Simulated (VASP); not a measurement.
These are PBE GGA with D4 dispersion, VASP's PBE PAW potentials (set 64) (plane waves; VASP 6.6.1) values and carry that method's errors.

Input for VASP

**POSCAR**
```
TiN
1.0
  0.0000000000   2.0641735865   2.0641735865
  2.0641735865   0.0000000000   2.0641735865
  2.0641735865   2.0641735865   0.0000000000
Ti N
1 1
Direct
  0.0000000000   0.0000000000   0.0000000000
  0.5000000000   0.5000000000   0.5000000000
```

**INCAR**
```
! general
SYSTEM =TiN
PREC   =Accurate
ENCUT  =520
LREAL  =F
LASPH  =T

! electronic loop
EDIFF  =1E-7
NELM   =100
ALGO   =Normal
LMAXMIX=4

! smearing
ISMEAR =1
SIGMA  =0.1

! functional
GGA    =PE
IVDW   =13

! ions
ISIF   =2

! output
LWAVE  =F
LCHARG =F
```

KPOINTS:
```
Automatic
0
gamma
15 15 15
```

POTCAR, in this order: Ti_sv N (PBE.64 set). Program: vasp_std.

The resulting files:

OSZICAR:
```
       N       E                     dE             d eps       ncg     rms          rms(c)
DAV:   1     0.142947956030E+03    0.14295E+03   -0.89174E+03  2880   0.171E+03
DAV:   2    -0.122808702534E+02   -0.15523E+03   -0.14780E+03  3048   0.424E+02
DAV:   3    -0.239468050132E+02   -0.11666E+02   -0.11471E+02  3444   0.117E+02
DAV:   4    -0.245533226465E+02   -0.60652E+00   -0.60474E+00  4028   0.248E+01
DAV:   5    -0.245689713308E+02   -0.15649E-01   -0.15647E-01  3648   0.356E+00    0.206E+01
DAV:   6    -0.197047222173E+02    0.48642E+01   -0.29335E+01  3460   0.736E+01    0.695E+00
DAV:   7    -0.195155099088E+02    0.18921E+00   -0.27317E+00  3212   0.224E+01    0.570E+00
DAV:   8    -0.195509022935E+02   -0.35392E-01   -0.66385E-01  3052   0.121E+01    0.330E+00
DAV:   9    -0.195074338208E+02    0.43468E-01   -0.11823E-01  3140   0.567E+00    0.109E+00
DAV:  10    -0.195043311979E+02    0.31026E-02   -0.42641E-02  3176   0.328E+00    0.358E-01
DAV:  11    -0.195036607402E+02    0.67046E-03   -0.35739E-03  3232   0.943E-01    0.974E-02
DAV:  12    -0.195036097157E+02    0.51025E-04   -0.46720E-04  3560   0.360E-01    0.253E-02
DAV:  13    -0.195036091424E+02    0.57333E-06   -0.61286E-05  3452   0.121E-01    0.745E-03
DAV:  14    -0.195036091414E+02    0.92450E-09   -0.20661E-06  3476   0.201E-02    0.233E-03
DAV:  15    -0.195036090260E+02    0.11541E-06   -0.43534E-07  3264   0.106E-02    0.883E-04
DAV:  16    -0.195036090292E+02   -0.31819E-08   -0.20501E-08  1516   0.207E-03
   1 F= -.20210899E+02 E0= -.20210965E+02  d E =0.195981E-03
```

OUTCAR:
```
------------------------ aborting loop because EDIFF is reached ----------------------------------------
  Edisp (eV):   -0.70729
  FORCE on cell =-STRESS in cart. coord.  units (eV):
  Direction    XX          YY          ZZ          XY          YZ          ZX
  --------------------------------------------------------------------------------------
  Total       2.19954     2.19954     2.19954     0.00000    -0.00000    -0.00000
  in kB     200.34255   200.34255   200.34255     0.00000    -0.00000    -0.00000
  external pressure =      200.34 kB  Pullay stress =        0.00 kB
  volume of cell :       17.59
      direct lattice vectors                 reciprocal lattice vectors
     0.000000000  2.064173586  2.064173586    -0.242227690  0.242227690  0.242227690
     2.064173586  0.000000000  2.064173586     0.242227690 -0.242227690  0.242227690
     2.064173586  2.064173586  0.000000000     0.242227690  0.242227690 -0.242227690
 POSITION                                       TOTAL-FORCE (eV/Angst)
 -----------------------------------------------------------------------------------
      0.00000      0.00000      0.00000        -0.000000      0.000000      0.000000
      2.06417      2.06417      2.06417         0.000000     -0.000000     -0.000000
 -----------------------------------------------------------------------------------
    total drift:                                0.000000     -0.000000     -0.000000
  FREE ENERGIE OF THE ION-ELECTRON SYSTEM (eV)
  ---------------------------------------------------
  free  energy   TOTEN  =       -20.2108992698 eV

  energy  without entropy=      -20.2110952506  energy(sigma->0) =      -20.21096460
```
(Selected blocks of OUTCAR.)

The compound is TiN in the rock salt structure. This cell is one point of a volume scan, at 0.94 of the reference volume. The electron count is odd and the run is not spin-polarised, which forces a metal.
